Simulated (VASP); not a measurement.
# N2 in VASP: relaxation of the atoms with B3LYP

Aim: the relaxation of the atoms of N2 with B3LYP.

Everything below comes from runs of VASP 6.6.1. Logs are shortened: lines on timing, memory, paths and dates and some standing lists are left out, and cuts for length are marked.

**1. The cell of the first run**

The cell holds a molecule in a box, 2 atoms: a = 12.000 Å, b = 12.500 Å, c = 13.000 Å, α = 90.00°, β = 90.00°, γ = 90.00°.

**2. Relaxation of the atoms, B3LYP**

Contents of POSCAR:

```
N
1.0
   12.0000000000      0.0000000000      0.0000000000
    0.0000000000     12.5000000000      0.0000000000
    0.0000000000      0.0000000000     13.0000000000
N
2
Direct
    0.4500000000      0.4700000000      0.4576918353
    0.4500000000      0.4700000000      0.5423081647
```

Contents of INCAR.step1:

```
PREC     = Accurate       # precision mode
ENCUT    = 520            # plane-wave cutoff, eV
EDIFF    = 1E-5           # SCF threshold, eV
ISMEAR   = 0              # smearing method
SIGMA    = 0.01           # smearing width, eV
LREAL    = False          # projectors in reciprocal space
LASPH    = True           # aspherical terms in the spheres
NELM     = 80             # most SCF steps
ALGO     = Normal         # electronic algorithm
LWAVE    = True           # write WAVECAR
LCHARG   = False          # write CHGCAR
GGA      = PE             # functional
NBANDS   = 12             # bands
LUSENCCL = False
```

Contents of INCAR.step2:

```
PREC     = Accurate       # precision mode
ENCUT    = 520            # plane-wave cutoff, eV
EDIFF    = 1E-6           # SCF threshold, eV
ISMEAR   = 0              # smearing method
SIGMA    = 0.01           # smearing width, eV
LREAL    = False          # projectors in reciprocal space
LASPH    = True           # aspherical terms in the spheres
NELM     = 80             # most SCF steps
ALGO     = Normal         # electronic algorithm
ISIF     = 2              # what is computed and relaxed
LWAVE    = False          # write WAVECAR
LCHARG   = False          # write CHGCAR
GGA      = B3             # functional
LHFCALC  = True           # exact exchange
AEXX     = 0.2            # exact-exchange fraction
AGGAX    = 0.72         
AGGAC    = 0.81         
ALDAC    = 0.19         
PRECFOCK = Normal       
IBRION   = 2              # ionic algorithm
NSW      = 80             # ionic steps
EDIFFG   = -0.01          # ionic threshold
ISTART   = 1            
LUSENCCL = False
```

Contents of KPOINTS:

```
regular mesh
0
Gamma
  1 1 1
```

Potentials or basis: VASP PAW PBE potentials, release 64 (N).

Command:

```sh
cat potpaw_PBE.64/N/POTCAR > POTCAR
cp INCAR.step1 INCAR
mpirun -np 1 vasp_gam > vasp.out
cp INCAR.step2 INCAR
mpirun -np 1 vasp_gam > vasp.out
```

OUTCAR:

```text
PREC = Accurate
   ENCUT = 520
   EDIFF = 1E-6
   ISMEAR = 0
   LREAL = False
   LASPH = True
   NELM = 80
   ISIF = 2
   GGA = B3
   LHFCALC = True
   AEXX = 0.2
   PRECFOCK = Normal
   IBRION = 2
   NSW = 80
   EDIFFG = -0.01
   ISTART = 1

 ion  position               nearest neighbor table
   1  0.450  0.470  0.458-   2 1.10
   2  0.450  0.470  0.542-   1 1.10

  LATTYP: Found a simple orthorhombic cell.
 ALAT       =    12.0000000000
 B/A-ratio  =     1.0416666667
 C/A-ratio  =     1.0833333333

  Lattice vectors:

 A1 = (  12.0000000000,   0.0000000000,   0.0000000000)
 A2 = (   0.0000000000,  12.5000000000,   0.0000000000)
 A3 = (   0.0000000000,   0.0000000000,  13.0000000000)

Analysis of symmetry for initial positions (statically):
=====================================================================
 Subroutine PRICEL returns:
 Original cell was already a primitive cell.

 Routine SETGRP: Setting up the symmetry group for a
 simple orthorhombic supercell.

 Subroutine GETGRP returns: Found  8 space group operations
 (whereof  2 operations were pure point group operations)
 out of a pool of  8 trial point group operations.

The static configuration has the point symmetry C_1h.
 The point group associated with its full space group is D_2h.

Analysis of symmetry for dynamics (positions and initial velocities):
=====================================================================
 Subroutine PRICEL returns:
 Original cell was already a primitive cell.

 Routine SETGRP: Setting up the symmetry group for a
 simple orthorhombic supercell.

 Subroutine GETGRP returns: Found  8 space group operations
 (whereof  2 operations were pure point group operations)
 out of a pool of  8 trial point group operations.

The dynamic configuration has the point symmetry C_1h.
 The point group associated with its full space group is D_2h.

 Subroutine INISYM returns: Found  8 space group operations
 (whereof  2 operations are pure point group operations),
 and found     1 'primitive' translations

----------------------------------------------------------------------------------------

                                     Primitive cell

  volume of cell :    1950.0000

  direct lattice vectors                    reciprocal lattice vectors
    12.000000000  0.000000000  0.000000000     0.083333333  0.000000000  0.000000000
     0.000000000 12.500000000  0.000000000     0.000000000  0.080000000  0.000000000
     0.000000000  0.000000000 13.000000000     0.000000000  0.000000000  0.076923077

  length of vectors
    12.000000000 12.500000000 13.000000000     0.083333333  0.080000000  0.076923077

  position of ions in fractional coordinates (direct lattice)
     0.450000000  0.470000000  0.457691835
     0.450000000  0.470000000  0.542308165

  ion indices of the primitive-cell ions
   primitive index   ion index
                 1           1
                 2           2

----------------------------------------------------------------------------------------

 KPOINTS: regular mesh

Automatic generation of k-mesh.
 Grid dimensions read from file:
 generate k-points for:    1    1    1

 Generating k-lattice:

  Cartesian coordinates                     Fractional coordinates (reciprocal lattice)
     0.083333333  0.000000000  0.000000000     1.000000000  0.000000000  0.000000000
     0.000000000  0.080000000  0.000000000     0.000000000  1.000000000  0.000000000
     0.000000000  0.000000000  0.076923077     0.000000000  0.000000000  1.000000000

  Length of vectors
     0.083333333  0.080000000  0.076923077

  Shift w.r.t. Gamma in fractional coordinates (k-lattice)
     0.000000000  0.000000000  0.000000000

 Subroutine IBZKPT returns following result:
 ===========================================

 Found      1 irreducible k-points:

 Following reciprocal coordinates:
            Coordinates               Weight
  0.000000  0.000000  0.000000      1.000000
   k-points           NKPTS =      1   k-points in BZ     NKDIM =      1   number of bands    NBANDS=      9
   number of dos      NEDOS =    301   number of ions     NIONS =      2
   total plane-waves  NPLWV = 846720
   dimension x,y,z NGX =    90 NGY =   96 NGZ =   98
   dimension x,y,z NGXF=   180 NGYF=  192 NGZF=  196
   ions per type =               2
   NGX,Y,Z   is equivalent  to a cutoff of  12.47, 12.77, 12.53 a.u.
   NGXF,Y,Z  is equivalent  to a cutoff of  24.94, 25.54, 25.06 a.u.
 SYSTEM =  unknown system
   PREC   = accura    normal or accurate (medium, high low for compatibility)
   ISTART =      1    job   : 0-new  1-cont  2-samecut
   ICHARG =      0    charge: 1-file 2-atom 10-const
   ISPIN  =      1    spin polarized calculation?
   LNONCOLLINEAR =      F non collinear calculations
   LSORBIT =      F    spin-orbit coupling
   LASPH  =      T    aspherical Exc in radial PAW
   ENCUT  =  520.0 eV  38.22 Ry    6.18 a.u.  22.31 23.24 24.17*2*pi/ulx,y,z
   NELM   =     80;   NELMIN=  2; NELMDL=  0     # of ELM steps
   EDIFF  = 0.1E-05   stopping-criterion for ELM
   LREAL  =      F    real-space projection
   EDIFFG = -.1E-01   stopping-criterion for IOM
   NSW    =     80    number of steps for IOM
   IBRION =      2    ionic relax: 0-MD 1-quasi-New 2-CG
   NFREE  =      1    steps in history (QN), initial steepest desc. (CG)
   ISIF   =      2    stress and relaxation
   ISYM   =      3    0-nonsym 1-usesym 2-fastsym
   POTIM  = 0.5000    time-step for ionic-motion
   TEBEG  =    0.0;   TEEND  =   0.0 temperature during run
   PSTRESS=    0.0 pullay stress
   NELECT =      10.0000    total number of electrons
   NUPDOWN=      -1.0000    fix difference up-down
   EMIN   =  10.00;   EMAX   =-10.00  energy-range for DOS
   EFERMI =   0.00;   METHOD = LEGACY
   ISMEAR =     0;   SIGMA  =   0.01  broadening in eV -4-tet -1-fermi 0-gaus
   EFERMI_NEDOS =   21; number of points for ismear=-14 and -15
   IALGO  =     38    algorithm
   IMIX   =      1    mixing-type and parameters
     AMIX     =   0.40;   BMIX     =  1.00
     AMIX_MAG =   1.60;   BMIX_MAG =  1.00
  volume/ion in A,a.u.               =     975.00      6579.62
  Fermi-wavevector in a.u.,A,eV,Ry     =   0.282312  0.533493  1.084388  0.079700
  Thomas-Fermi vector in A             =   1.132971
   LORBIT       =      0    0 simple, 1 ext, 2 COOP (PROOUT), +10 PAW based schemes
   GGA     = B3    functional components
   LHFCALC =     T    Hartree Fock is set to
   PRECFOCK=normal    Normal, Fast or Accurate (Low or Medium for compatibility)
   ENCUT4O =  -1.0   cutoff for four orbital integrals eV
   NKREDX  =     1    reduce k-point grid by
   NKREDY  =     1    reduce k-point grid by
   NKREDZ  =     1    reduce k-point grid by
   AEXX    =    0.2000 exact exchange contribution
   HFSCREEN=    0.0000 screening length (either q_TF or 0.3 A-1)
   HFSCREENC=   0.0000 screening length for correlation (either q_TF or 0.3 A-1)
   ENCUTFOCK=  -1.0 apply spherical cutoff to Coloumb kernel
   IVDW    =     0    specifies the selected vdW correction
   LEPSILON=     F    determine dielectric tensor
   LRPA    =     F    only Hartree local field effects (RPA)
 conjugate gradient relaxation of ions
 non-spin polarized calculation
 Gauss-broadening in eV      SIGMA  =   0.01
  energy-cutoff  :      520.00
  volume of cell :     1950.00
 maximum number of plane-waves:     26244
 NGX is ok and might be reduce to    90
  NGX = 70; NGY = 70; NGZ = 80

--------------------------------------- Ionic step        1  -------------------------------------------

 number of electron      10.0000000 magnetization

 Free energy of the ion-electron system (eV)
  ---------------------------------------------------
  ext. energy  EPLUGINS =         0.00000000
  ---------------------------------------------------
  free energy    TOTEN  =       -20.27373081 eV

  energy without entropy =      -20.27373081  energy(sigma->0) =      -20.27373081

------------------------ aborting loop because EDIFF is reached ----------------------------------------

  FORCE on cell =-STRESS in cart. coord.  units (eV):
  Direction    XX          YY          ZZ          XY          YZ          ZX
  --------------------------------------------------------------------------------------
  -------------------------------------------------------------------------------------
  Total       -0.0717049     -0.0722090      0.1624132      0.0000000      0.0000000      0.0000000
  in kB       -0.0589148     -0.0593290      0.1334435      0.0000000      0.0000000      0.0000000
  external PRESSURE =       0.0050665 kB  Pullay stress =       0.0000000 kB
[... 57 lines left out ...]
  energy  without entropy=      -20.2348822488  energy(sigma->0) =      -20.23488225

--------------------------------------- Ionic step        3  -------------------------------------------

 number of electron      10.0000001 magnetization

 Free energy of the ion-electron system (eV)
  ---------------------------------------------------
  ext. energy  EPLUGINS =         0.00000000
  ---------------------------------------------------
  free energy    TOTEN  =       -20.27391548 eV

  energy without entropy =      -20.27391548  energy(sigma->0) =      -20.27391548

 E-fermi : -11.7825     XC(G=0):  -0.2905

 val. band max:      -11.8430527467   @ k =   0.0000   0.0000   0.0000
 cond. band min:      -0.9852524674   @ k =   0.0000   0.0000   0.0000
 fundamental gap:     10.8578002793
 Fermi energy:       -11.7825163265

 k-point     1 :       0.0000    0.0000    0.0000
  band No.  band energies     occupation
      1     -30.8893      2.00000
      2     -15.1553      2.00000
      3     -12.8361      2.00000
      4     -12.8359      2.00000
      5     -11.8431      2.00000
      6      -0.9853      0.00000
      7      -0.9851      0.00000
      8      -0.0877      0.00000
      9       0.7663      0.00000

------------------------ aborting loop because EDIFF is reached ----------------------------------------
[... 25 lines left out ...]
  FREE ENERGIE OF THE ION-ELECTRON SYSTEM (eV)
  ---------------------------------------------------
  free  energy   TOTEN  =       -20.2739154788 eV

  energy  without entropy=      -20.2739154788  energy(sigma->0) =      -20.27391548

 reached required accuracy - stopping structural energy minimisation
```

Wall time 77 s (1 × NVIDIA H100 80GB with 1 thread of AMD EPYC 7R13 (Zen 3), shared host); peak memory 1.8 GiB.

What came out:

```yaml
Free_energy: -20.2739 eV
Energy_gained_by_relaxing: 0.1 meV/atom
Ionic_steps: 3
Gap_between_the_frontier_levels: 10.86 eV
```

Step by step:
```
step  energy change (eV)  largest force (eV/Å)  pressure (GPa)
   1              0.0000                0.2476            0.00
   2              0.0388                3.3854           -0.11
   3             -0.0002                0.0000           -0.01
```

Final structure:
```
N
1.0
    12.00000    0.00000    0.00000
     0.00000   12.50000    0.00000
     0.00000    0.00000   13.00000
N
2
Direct
  0.45000 0.47000 0.45763
  0.45000 0.47000 0.54237
```

Caveat: the standard files for N, O and F lose accuracy on very short bonds; the PAW data sets were made with another functional, which shifts forces and pressure a little.
